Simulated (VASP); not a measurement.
Given:

```xyz
6
Lattice="1.6440 -2.8475 0.0000 1.6440 2.8475 0.0000 0.0000 0.0000 13.4799" Properties=species:S:1:pos:R:3 pbc="T T T"
Mo     1.6440     0.9492     3.3700
Mo     1.6440    -0.9492    10.1099
Se     1.6440     0.9492    11.7490
Se     1.6440    -0.9492     5.0091
Se     1.6440    -0.9492     1.7308
Se     1.6440     0.9492     8.4708
```

Level of theory: r2SCAN meta-GGA, VASP's PBE PAW potentials (set 64) (plane waves; VASP). Run with 520 eV cut-off, 8×8×2 Γ-centred mesh, Gaussian smearing of 0.050 eV, potentials Mo_sv Se.

Task: The ions and cell shape at fixed volume are relaxed. Which structure does the run end with?

Result: 
```xyz
6
Lattice="1.6563 -2.8687 0.0000 1.6563 2.8687 0.0000 0.0000 0.0000 13.2809" Properties=species:S:1:pos:R:3 pbc="T T T"
Mo     1.6563     0.9562     3.3202
Mo     1.6563    -0.9562     9.9607
Se     1.6563     0.9562    11.6173
Se     1.6563    -0.9562     4.9768
Se     1.6563    -0.9562     1.6636
Se     1.6563     0.9562     8.3040
```
Space group P6_3/mmc (194), at a tolerance of 0.03 Å.

Task: How much energy does the relaxation gain?

Result: The energy (σ→0) changes by -6.2 meV/atom, in 7 ionic steps.

The compound is MoSe2 in the 2H layered structure. This cell is one point of a volume scan, at 0.97 of the reference volume. Symmetry was kept, so distortions that lower it aren't found.
